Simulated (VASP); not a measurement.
# NbTe2 in VASP: further runs, part 2 of 2

VASP 6.6.1.

## Step 3: Relaxation of the atoms, PBE+D3(BJ) (biaxial strain -0.040, atoms relaxed)

File INCAR:

```
PREC     = Accurate       # precision mode
ENCUT    = 520            # plane-wave cutoff, eV
EDIFF    = 1E-7           # SCF threshold, eV
ISMEAR   = 0              # smearing method
SIGMA    = 0.1            # smearing width, eV
LREAL    = F              # projectors in reciprocal space
LASPH    = T              # aspherical terms in the spheres
NELM     = 100            # most SCF steps
ALGO     = Fast           # electronic algorithm
ISIF     = 2              # what is computed and relaxed
LWAVE    = F              # write WAVECAR
LCHARG   = F              # write CHGCAR
LDIPOL   = T            
IDIPOL   = 3            
DIPOL    = 0.5 0.5 0.500
GGA      = PE             # functional
IVDW     = 12             # dispersion correction
IBRION   = 2              # ionic algorithm
NSW      = 60             # ionic steps
EDIFFG   = -0.01          # ionic threshold
```

File KPOINTS:

```
regular mesh
0
Gamma
  15 15 1
```

File POSCAR:

```
NbTe2
1.0
    3.4504340003      0.0000000000      0.0000000000
   -1.7252170002      2.9881634983      0.0000000000
    0.0000000000      0.0000000000     32.0000000000
Nb Te
1 2
Direct
    0.0000000000      0.0000000000      0.5000000000
    0.3333333333      0.6666666667      0.5586399653
    0.6666666667      0.3333333333      0.4413600347
```

Potentials or basis: VASP PAW PBE potentials, release 64 (Nb_sv, Te).

Launch:

```bash
cat potpaw_PBE.64/Nb_sv/POTCAR potpaw_PBE.64/Te/POTCAR > POTCAR
mpirun -np 1 vasp_std > vasp.out
```

It took 9.7 min on 1 thread of Intel Xeon Platinum 8488C (Sapphire Rapids), shared host; peak memory 0.58 GiB.

The run converged. Its results:

```yaml
Free_energy: -18.8348 eV
Energy_gained_by_relaxing: 16.3 meV/atom
Ionic_steps: 3
Largest_force_after_relaxing: 0.009 eV/Å
Band_gap_on_the_k_mesh: none (metal or under the smearing width)
Dispersion_energy_per_atom: -0.424 eV
```

Forces on the atoms (eV/Å):
```
Nb   0.000  0.000  0.000
Te   0.000  0.000 -0.009
Te   0.000  0.000  0.009
```

The path:
```csv
step,energy change (eV),largest force (eV/Å),pressure (GPa)
1,0.0000,0.7775,1.67
2,-0.0404,0.3110,1.14
3,-0.0488,0.0094,0.76
```

Final structure:
```
Nb Te
1.0
     3.45043    0.00000    0.00000
    -1.72522    2.98816    0.00000
     0.00000    0.00000   32.00000
Nb Te
1 2
Direct
  0.00000 0.00000 0.50000
  0.33333 0.66667 0.56070
  0.66667 0.33333 0.43930
```

Levels at points of the mesh, in eV from the Fermi level:
```csv
k point,band 11,band 12,band 13,band 14,band 15,band 16
"(0.00, 0.00, 0.00)",-0.80,0.41,0.41,2.00,2.00,3.77
```

The run has no spin-orbit coupling, so splittings on Te are missing.

## Step 4: Single point, PBE+D3(BJ) (biaxial strain +0.070, atoms relaxed)

File INCAR:

```
SYSTEM = NbTe2
PREC = Accurate
ENCUT = 520
EDIFF = 1E-6
ISMEAR = 0
SIGMA = 0.1
LREAL = .FALSE.
LASPH = .TRUE.
NELM = 100
ALGO = Fast
ISIF = 2
LWAVE = .FALSE.
LCHARG = .FALSE.
LDIPOL = .TRUE.
IDIPOL = 3
DIPOL = 0.5 0.5 0.500
GGA = PE
IVDW = 12
NBANDS = 20
```

File KPOINTS:

```
regular mesh
0
G
  15 15 1
  0 0 0
```

File POSCAR:

```
NbTe2
1.0
    3.8457962295      0.0000000000      0.0000000000
   -1.9228981148      3.3305572325      0.0000000000
    0.0000000000      0.0000000000     32.0000000000
Nb Te
1 2
Direct
    0.0000000000      0.0000000000      0.5000000000
    0.3333333333      0.6666666667      0.5550719299
    0.6666666667      0.3333333333      0.4449280701
```

Potentials or basis: VASP PAW PBE potentials, release 64 (Nb_sv, Te).

Launch:

```bash
cat potpaw_PBE.64/Nb_sv/POTCAR potpaw_PBE.64/Te/POTCAR > POTCAR
mpirun -np 1 vasp_std > vasp.out
```

OUTCAR:

```text
SYSTEM = NbTe2
   PREC = Accurate
   ENCUT = 520
   EDIFF = 1E-6
   ISMEAR = 0
   LREAL = .FALSE.
   LASPH = .TRUE.
   NELM = 100
   ISIF = 2
   GGA = PE
   IVDW = 12
 IVDW          = 12

 ion  position               nearest neighbor table
   1  0.000  0.000  0.500-   2 2.83   3 2.83   3 2.83   2 2.83   3 2.83   2 2.83
   2  0.333  0.667  0.555-   1 2.83   1 2.83   1 2.83
   3  0.667  0.333  0.445-   1 2.83   1 2.83   1 2.83

  LATTYP: Found a hexagonal cell.
 ALAT       =     3.8457962295
 C/A-ratio  =     8.3207736683

  Lattice vectors:

 A1 = (   3.8457962295,   0.0000000000,   0.0000000000)
 A2 = (  -1.9228981148,   3.3305572325,   0.0000000000)
 A3 = (   0.0000000000,   0.0000000000,  32.0000000000)

Analysis of symmetry for initial positions (statically):
=====================================================================
 Subroutine PRICEL returns:
 Original cell was already a primitive cell.

 Routine SETGRP: Setting up the symmetry group for a
 hexagonal supercell.

 Subroutine GETGRP returns: Found 12 space group operations
 (whereof 12 operations were pure point group operations)
 out of a pool of 24 trial point group operations.

The static configuration has the point symmetry D_3d.

Analysis of symmetry for dynamics (positions and initial velocities):
=====================================================================
 Subroutine PRICEL returns:
 Original cell was already a primitive cell.

 Routine SETGRP: Setting up the symmetry group for a
 hexagonal supercell.

 Subroutine GETGRP returns: Found 12 space group operations
 (whereof 12 operations were pure point group operations)
 out of a pool of 24 trial point group operations.

The dynamic configuration has the point symmetry D_3d.

 Subroutine INISYM returns: Found 12 space group operations
 (whereof 12 operations are pure point group operations),
 and found     1 'primitive' translations

----------------------------------------------------------------------------------------

[... 123 lines left out ...]
   LEPSILON=     F    determine dielectric tensor
   LRPA    =     F    only Hartree local field effects (RPA)
 non-spin polarized calculation
 RMM-DIIS sequential band-by-band and
 Gauss-broadening in eV      SIGMA  =   0.10
  energy-cutoff  :      520.00
  volume of cell :      409.88
 maximum number of plane-waves:     11127
 NGX is ok and might be reduce to    30
   NGX = 15   NGY = 15   NGZ =119

 dipolmoment           0.000000      0.000000      0.000000 electrons x Angstroem

 number of electron      25.0000000 magnetization

 dipolmoment           0.000000      0.000000     -0.000000 electrons x Angstroem

 Free energy of the ion-electron system (eV)
  ---------------------------------------------------
  ext. energy  EPLUGINS =         0.00000000
  ---------------------------------------------------
  free energy    TOTEN  =       -17.64378328 eV

  energy without entropy =      -17.62707666  energy(sigma->0) =      -17.63542997

 E-fermi :  -2.1947     XC(G=0):  -2.4355

 val. band max:       -2.2277275654   @ k =   0.1333   0.0667   0.0000
 cond. band min:      -2.1732720717   @ k =   0.1333   0.1333   0.0000
 fundamental gap:      0.0544554937
 Fermi energy:        -2.1947093052

 k-point     1 :       0.0000    0.0000    0.0000
  band No.  band energies     occupation
      1     -57.7908      2.00000
      2     -33.8466      2.00000
      3     -33.8466      2.00000
      4     -33.7585      2.00000
      5     -14.2894      2.00000
      6     -13.4164      2.00000
[... 541 lines left out ...]
     19       3.2593      0.00000
     20       4.2156      0.00000

 [... further k-points ...]

------------------------ aborting loop because EDIFF is reached ----------------------------------------

 vacuum level on the upper side and lower side of the slab       (xc-potential included)        -0.006        -0.006

 Edisp (eV)   -1.06438

 E8    (eV) :    -0.5276

  FORCE on cell =-STRESS in cart. coord.  units (eV):
  Direction    XX          YY          ZZ          XY          YZ          ZX
  --------------------------------------------------------------------------------------
  -------------------------------------------------------------------------------------
  Total      -3.14868    -3.14868    -0.02288     0.00000     0.00000     0.00000
  in kB     -12.30795   -12.30795    -0.08943     0.00000     0.00000     0.00000
  external pressure =       -8.24 kB  Pullay stress =        0.00 kB

 VOLUME and BASIS-vectors are now :
 -----------------------------------------------------------------------------
  energy-cutoff  :      520.00
  volume of cell :      409.88
      direct lattice vectors                 reciprocal lattice vectors
     3.845796229  0.000000000  0.000000000     0.260024177  0.150125029  0.000000000
    -1.922898115  3.330557232  0.000000000     0.000000000  0.300250057  0.000000000
     0.000000000  0.000000000 32.000000000     0.000000000  0.000000000  0.031250000

 POSITION                                       TOTAL-FORCE (eV/Angst)
 -----------------------------------------------------------------------------------
      0.00000      0.00000     16.00000         0.000000      0.000000      0.000000
     -0.00000      2.22037     17.76230         0.000000     -0.000000     -0.001569
      1.92290      1.11019     14.23770        -0.000000      0.000000      0.001569
 -----------------------------------------------------------------------------------
    total drift:                                0.000000     -0.000000     -0.000000

  FREE ENERGIE OF THE ION-ELECTRON SYSTEM (eV)
  ---------------------------------------------------
  free  energy   TOTEN  =       -18.7081665160 eV

  energy  without entropy=      -18.6914598979  energy(sigma->0) =      -18.69981321

 vacuum level on the upper side and lower side of the slab         2.441         2.441
```

OSZICAR:

```text
N       E                     dE             d eps       ncg     rms          rms(c)
DAV:   1     0.142448706922E+03    0.14245E+03   -0.10079E+04  1440   0.860E+02
DAV:   2    -0.321081767679E+00   -0.14277E+03   -0.13863E+03  1552   0.213E+02
DAV:   3    -0.180628644060E+02   -0.17742E+02   -0.17602E+02  2116   0.623E+01
[... 16 lines left out ...]
RMM:  20    -0.176437741083E+02   -0.12510E-04   -0.10457E-05  1356   0.124E-02    0.242E-03
RMM:  21    -0.176437797998E+02   -0.56915E-05   -0.49783E-06  1252   0.996E-03    0.154E-03
RMM:  22    -0.176437815144E+02   -0.17146E-05   -0.27408E-06  1195   0.813E-03    0.965E-04
RMM:  23    -0.176437825900E+02   -0.10755E-05   -0.13821E-06  1097   0.715E-03    0.565E-04
RMM:  24    -0.176437832828E+02   -0.69281E-06   -0.84838E-07  1050   0.598E-03
   1 F= -.18708167E+02 E0= -.18699813E+02  d E =-.167066E-01
```

stdout:

```text
POSCAR found type information on POSCAR NbTe
 POSCAR found :  2 types and       3 ions
 scaLAPACK will be used
 LDA part: xc-table for (Slater+PW92), standard interpolation
 POSCAR, INCAR and KPOINTS ok, starting setup
 FFT: planning ... GRIDC
 FFT: planning ... GRID_SOFT
 FFT: planning ... GRID
 WAVECAR not read
 entering main loop
WARNING in EDDRMM: call to ZHEGV failed, returncode =   6  3      9
WARNING in EDDRMM: call to ZHEGV failed, returncode =   6  3     15
WARNING in EDDRMM: call to ZHEGV failed, returncode =   6  3      7
```

Wall time 6.5 min (1 thread of Intel Xeon Platinum 8488C (Sapphire Rapids), shared host); peak memory 0.63 GiB.

Results:

| Item | Value |
| --- | --- |
| Free energy | -18.7082 eV |
| Band gap on the k mesh | none (metal or under the smearing width) |
| Dispersion energy per atom | -0.355 eV |

Levels at points of the mesh, in eV from the Fermi level:
```tsv
k point	band 8	band 9	band 10	band 11	band 12	band 13	band 14	band 15	band 16	band 17
(0.00, 0.00, 0.00)	-2.41	-2.41	-1.62	-0.11	-0.11	0.14	0.56	0.56	3.49	3.49
```

Spin-orbit coupling is left out, which matters for the levels of Te.

## Step 5: The runs side by side

| task | cell | gap on the mesh (eV) | largest force (eV/Å) |
| --- | --- | --- | --- |
| single point | biaxial strain -0.040, atoms relaxed | none | 0.01 |
| relaxation of the atoms | atoms relaxed from: biaxial strain -0.040, atoms relaxed | none | 0.01 |
| single point | biaxial strain +0.070, atoms relaxed | none | - |

Alike in all rows: level PBE+D3(BJ); potentials or basis VASP PAW PBE potentials, release 64 (Nb_sv, Te); no spin polarisation; k mesh 15 × 15 × 1; cutoff (eV) 520; smearing gaussian 0.1 eV.

Absolute energies hang on the potentials; compare differences alone.
